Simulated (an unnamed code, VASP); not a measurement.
# Hf2CO2: VASP beside the unnamed code

One calculation is typed for both programs; each brings its own data sets. How far apart do they land? Of the first pair: The structure shown is the start of the unnamed-code relaxation below; VASP solves that cell, so the two are compared at the walk's first step.

Main program and level: unnamed code; plane waves, with VASP 6.6.1 beside it; PBE with D3(BJ).

### 1. Set-up

The cell holds 10 atoms: 2 C, 4 Hf and 4 O. Cell: a = 3.270 Å, b = 3.270 Å, c = 50.600 Å, α = 90.0°, β = 90.0°, γ = 120.0°. Vacuum lies along c.

### 2. The unnamed code: relaxation, PBE with D3(BJ)

The unnamed code runs on its default PAW (the set named soft_2) files.

The two programs are compared at the cell with which this relaxation starts, whose forces are those of its first step.

The input, input.yaml:

```yaml
crystal:
  lattice:
    - [3.27, 0.0, 0.0]
    - [-1.635, 2.8319030704, 0.0]
    - [0.0, 0.0, 50.6]
  atoms:
    - { symbol: C, position: [0.0, 0.0, 0.4288537549] }
    - { symbol: Hf, position: [0.3333333333, 0.6666666667, 0.4545454545] }
    - { symbol: Hf, position: [0.6666666667, 0.3333333333, 0.4031620553] }
    - { symbol: O, position: [0.6666666667, 0.3333333333, 0.4733201581] }
    - { symbol: O, position: [0.3333333333, 0.6666666667, 0.3843873518] }
    - { symbol: C, position: [0.0, 0.0, 0.5711462451] }
    - { symbol: Hf, position: [0.3333333333, 0.6666666667, 0.5968379447] }
    - { symbol: Hf, position: [0.6666666667, 0.3333333333, 0.5454545455] }
    - { symbol: O, position: [0.6666666667, 0.3333333333, 0.6156126482] }
    - { symbol: O, position: [0.3333333333, 0.6666666667, 0.5266798419] }
  periodic: [true, true, false]
kpoints:
  mp_grid: { grid: [9, 9, 1] }
hamiltonian:
  xc: pbe
  dispersion: d3bj
scf:
  occupations: { method: fermi_dirac, width: 0.02 }
relax:
  f_tol: 0.01
  max_steps: 100
  cell: {}
output:
  write_density: true
  write_potential: true
  elf: true
  volumetric_format: npy
```

Command:

```console
dft run input.yaml --threads 4 --pin off --max-ram 17510MiB --backend cpu --events-out ev --progress --plain --runs-dir out
```

Numbers of over 12 decimals in the logs are rounded to 6 here.

The program printed:

```text
Engine: dft, aarch64-unknown-linux-gnu
Pseudopotentials: kind: paw
Pseudopotential: C, paw, valence charge 4, recommended cutoff 420 eV (normal), C.paw
Pseudopotential: Hf, paw, valence charge 26, recommended cutoff 420 eV (normal), Hf.paw
Pseudopotential: O, paw, valence charge 6, recommended cutoff 420 eV (normal), O.paw
Functional definition: PBE
  parameter kappa = 0.804
  parameter beta = 0.066725
  exchange = pbe_x(kappa = kappa, mu = beta*pi^2/3)
  correlation = pbe_c(beta = beta)
Crystal: 10 atoms, lattice volume = 468.572 Å³
Basis set: ecut = 420 eV, 9337 PW (Γ), exchange–correlation on 48×48×720 points (8 copies of the dense FFT grid, shifted against one another)
Bands: 82, of which v1, the nominal top of the filled ones, is band 68 counted from 1 (67 counted from 0)
Symmetry: 12 space group operations
Space group: P-3m1 (ITA 164), of the structure as read, at distance tolerance 7.8e-5 Å
k-points: 12 of 81
Non-local potential: C, projectors of the file, l = 0: 2, l = 1: 2, l = 2: 1
Non-local potential: Hf, projectors of the file, l = 0: 3, l = 1: 2, l = 2: 2, l = 3: 3
Non-local potential: O, projectors of the file, l = 0: 2, l = 1: 2, l = 2: 1
PAW form: soft (Blöchl's): semilocal exchange-correlation on the pseudo side does not see the compensation charge
PAW one-centre angular grid: C, 110 points (default); XC on 64 Gauss nodes
PAW one-centre angular grid: Hf, 590 points (default); XC on 64 Gauss nodes
PAW one-centre angular grid: O, 110 points (default); XC on 64 Gauss nodes
Initial density: superposition of atomic densities (neutral atoms: chi_scale 0, normalization atom), corrected by the library's trained network
Initial wavefunctions: pseudopotential atomic-orbital guess
Functional: x = pbe(κ = 0.804, μ = 0.219515), c = pbe(β = 0.066725)
SCF iter   1: F=—  HF=-65671.718368 eV  |F-HF|=—  |Δ(HF+E_count)|=         —  Δρ=3.38e-3  dr2=9.05e-2  ethr=1.77e-3  ⟨swp⟩=10.0  Hψ=5376  notcnv=0  defer=25
preconditioner: auto → Resta (q_TF=auto, 2.220 Å⁻¹)  ε∞=2.2  [insulator: Δε(μ)=1.164 eV  Ē_g=17.560 eV  σ=0.020 eV  W_gap=1.00  n_scr=40 (ndim 8)  ℏωp=19.4 eV  f_vac=0.722  D(μ)=0.00/eV (n_scr^D=0)  ε∞_Penn≈2.2  vacuum switching on, ρ_ref=2.2e-2 e/Å³]
SCF iter   2: F=—  HF=-65671.707299 eV  |F-HF|=—  |Δ(HF+E_count)|=   1.11e-2  Δρ=2.35e-3  dr2=3.53e-2  ethr=6.65e-5  ⟨swp⟩=5.0  Hψ=2479  notcnv=0  defer=100
SCF iter   3: F=—  HF=-65671.702710 eV  |F-HF|=—  |Δ(HF+E_count)|=   4.59e-3  Δρ=9.24e-4  dr2=6.40e-3  ethr=2.59e-5  ⟨swp⟩=3.2  Hψ=1849  notcnv=0  defer=100
SCF iter   4: F=—  HF=-65671.702947 eV  |F-HF|=—  |Δ(HF+E_count)|=   2.37e-4  Δρ=6.15e-4  dr2=4.79e-3  ethr=4.70e-6  ⟨swp⟩=3.1  Hψ=1982  notcnv=0  defer=100
SCF iter   5: F=—  HF=-65671.702532 eV  |F-HF|=—  |Δ(HF+E_count)|=   4.15e-4  Δρ=1.75e-4  dr2=9.92e-5  ethr=3.52e-6  ⟨swp⟩=2.8  Hψ=1502  notcnv=0  defer=100
SCF iter   6: F=—  HF=-65671.702433 eV  |F-HF|=—  |Δ(HF+E_count)|=   9.92e-5  Δρ=8.12e-5  dr2=1.85e-5  ethr=7.29e-8  ⟨swp⟩=3.2  Hψ=2318  notcnv=0  defer=100
SCF iter   7: F=—  HF=-65671.702440 eV  |F-HF|=—  |Δ(HF+E_count)|=   6.91e-6  Δρ=2.54e-5  dr2=2.85e-6  ethr=1.36e-8  ⟨swp⟩=3.3  Hψ=2146  notcnv=0  defer=100
SCF iter   8: F=—  HF=-65671.702440 eV  |F-HF|=—  |Δ(HF+E_count)|=   2.18e-7  Δρ=5.95e-6  dr2=1.22e-7  ethr=2.10e-9  ⟨swp⟩=4.0  Hψ=2589  notcnv=0  defer=100
SCF iter   9: F=-65671.702440 eV  HF=-65671.702440 eV  |F-HF|=3.97e-8  |Δ(HF+E_count)|=   6.81e-9  Δρ=2.91e-6  dr2=2.82e-8  ethr=7.35e-11  ⟨swp⟩=17.7  Hψ=13305  notcnv=0
SCF 1 converged in 9 iterations: F = -65671.702440 eV  dr2 = 2.82e-8
  greatest PAW one-centre occupation: 0.999 electrons in one spin orbital (limit 2), on the Hf atom at site 7 (counted from 0), in its partial waves of l = 0
relax step   1: F+E_penalty+E_count = -65671.70244048 eV  Δ(F+E_penalty+E_count) = +0.000e0 eV  max|allowed force component| = 2.042e0 eV/Å  Δτ_max = 0.0000 Å  P = +0.528 N/m  Ω = 468.572 Å³  fix = [c, alpha, beta]  reactions: c +0.000 N/m  (9 SCF iters, dr2 threshold 1.00e-7 eV, accepted)
Crystal: 10 atoms, lattice volume = 462.005 Å³
Basis set: ecut = 420 eV, 9205 PW (Γ), exchange–correlation on 48×48×720 points (8 copies of the dense FFT grid, shifted against one another)
Initial density: handed on by an earlier stage of this run
Initial wavefunctions: those handed on with the density
iter 1 solved again at ethr=4.87e-4 eV; its pass at ethr=3.10e-3 eV (dr2=6.63e-1 eV) is discarded
SCF iter   1: F=—  HF=-65671.724838 eV  |F-HF|=—  |Δ(HF+E_count)|=         —  Δρ=1.36e-2  dr2=6.68e-1  ethr=4.87e-4  ⟨swp⟩=4.2  Hψ=5813  notcnv=0
preconditioner: auto → Resta (q_TF=auto, 2.225 Å⁻¹)  ε∞=2.2  [insulator: Δε(μ)=0.403 eV  Ē_g=17.505 eV  σ=0.020 eV  W_gap=1.00  n_scr=34 (ndim 8)  ℏωp=19.5 eV  f_vac=0.712  D(μ)=0.00/eV (n_scr^D=0)  ε∞_Penn≈2.2  vacuum switching on, ρ_ref=2.2e-2 e/Å³]
[...]
WARN: The output density's exchange-correlation potential varies sharply where the density is thin. Do not read a vacuum level from v_tot or v_xc, or from such a field of the output density. On a cell that repeats whose density bears no net charge and no dipole along the vacuum's axis use v_es (v_loc + v_h of the components); under efield.dipole_correction with no amplitude use v_es + v_field, which holds any externa [...]
SCF converged after 8 iterations
Free energy (F): -65672.056092 eV
Harris-Foulkes:  -65672.056092 eV  (|F-HF|=1.16e-10)
Internal energy: -65672.056092 eV  (E = F + TS)
E sigma→0 (E₀):  -65672.056092 eV
Fermi energy:    -4.909555 eV
--- Per-component energies (eV) ---
  E_band       = -2927.035650
  E_kinetic    = 2565.852756
  E_local      = -1555789.739770  (includes V_loc(G=0)·N_el)
  E_nonlocal   = -4728.169203
  E_hartree    = 775523.571994
  E_xc         = -1592.810498
  E_vxc        = -1562.551912  (∫ρ·V_xc dr)
  E_paw        = -28539.673640  (= ΣΔE_a)
  E_vpaw       = 5540.418205  (= ΣTr[D̂ρ^β])
  E_aug_tail   = 0.009834  (compensation charges beyond the density's cutoff)
  E_ewald      = 746891.198516
  E_disp       = -2.296081  (pairwise vdW)
  E_smearing   = -0.000000  (= −TS)
  E_closure    = -0.000000  (closes the sum)
  Σ components = -65672.056092   (vs F -65672.056092, Δ=0.00e0)
--- Forces (eV/Å), atoms counted from 1 ---
  atom   1  C      0.00000000     0.00000000    -0.00121017
  atom   2  Hf     0.00000000    -0.00000000     0.00077066
  atom   3  Hf     0.00000000     0.00000000     0.00024756
  atom   4  O      0.00000000    -0.00000000    -0.00011180
  atom   5  O     -0.00000000     0.00000000     0.00096278
  atom   6  C     -0.00000000    -0.00000000     0.00121017
  atom   7  Hf     0.00000000    -0.00000000    -0.00024756
  atom   8  Hf     0.00000000     0.00000000    -0.00077066
  atom   9  O      0.00000000    -0.00000000    -0.00096278
  atom  10  O      0.00000000     0.00000000     0.00011180
  max |Σ_I F_I| component: 3.71e-17 eV/Å
--- 2D stress c σ (N/m, compression-positive) ---
       -0.004607      -0.000000      -0.000000
        0.000000      -0.004607      -0.000000
       -0.000000      -0.000000      -0.000000
  P = ½ c Tr σ = -0.0046 N/m
--- Band table (eV; the first three rows and the last of 12) ---
  k-point 0: bands = [... 64 lower, -5.3524, -5.3524, -5.3076, -5.3076, -3.2004, -3.2004, -3.0478, -3.0478, ... 10 higher]
  k-point 1: bands = [... 64 lower, -6.1845, -5.9826, -5.8012, -5.6672, -3.3175, -3.2318, -2.7175, -2.5678, ... 10 higher]
  k-point 2: bands = [... 64 lower, -6.4882, -6.3455, -6.2333, -6.2326, -3.8187, -3.5636, -2.0087, -1.9870, ... 10 higher]
  k-point 11: bands = [... 64 lower, -7.7429, -7.7199, -7.6853, -7.6853, -2.9218, -2.7916, -1.8483, -1.8483, ... 10 higher]
  ° read free of the cell's end (the report's vacuum.weakly_bound_levels)
--- Relaxed structure (14 steps of the walk, 11 accepted, 2 SCFs on fresh bases) ---
  F+E_penalty+E_count = -65672.05609153 eV   max|allowed force component| = 1.210e-3 eV/Å   (the final SCF, on the basis selected at the relaxed cell)
  cell:  # Å, volume = 476.5175 Å³
    - [3.297607, 0.0, 0]
    - [-1.648803, 2.855811, 0]
    - [0, 0, 50.6]
  atoms:
    - { symbol: C, position: [0, 0, 0.438703] }
    - { symbol: Hf, position: [0.333333, 0.666667, 0.465827] }
    - { symbol: Hf, position: [0.666667, 0.333333, 0.411633] }
    - { symbol: O, position: [0.666667, 0.333333, 0.483025] }
    - { symbol: O, position: [0.333333, 0.666667, 0.393446] }
    - { symbol: C, position: [0, 0, 0.561297] }
    - { symbol: Hf, position: [0.333333, 0.666667, 0.588367] }
    - { symbol: Hf, position: [0.666667, 0.333333, 0.534173] }
    - { symbol: O, position: [0.666667, 0.333333, 0.606554] }
    - { symbol: O, position: [0.333333, 0.666667, 0.516975] }
```

It took 2.2 min on 4 threads of Arm Neoverse V2, shared host; peak memory 1.4 GiB.

Reading the cycles: dr2 is the Hartree energy of the density residual (eV), the measure of convergence; HF is the Harris–Foulkes estimate of the energy, which meets the free energy F at convergence.

(Continued in part 2 of 2.)

[Lines on the potential files, build, host, timing and source positions are cut from VASP's logs without a mark.]

[Logs are printed without paths, hosts, clocks, repeated set-up lines and the standing remarks that a program may print on its own settings, such as how far it seeks lower states.]

[Hosts, paths, dates, database ids (printed as entryN), source tags and the programs' standing remarks are cut or masked in the printed files.]

[VASP runs that did not converge can be left out without a line of their own.]
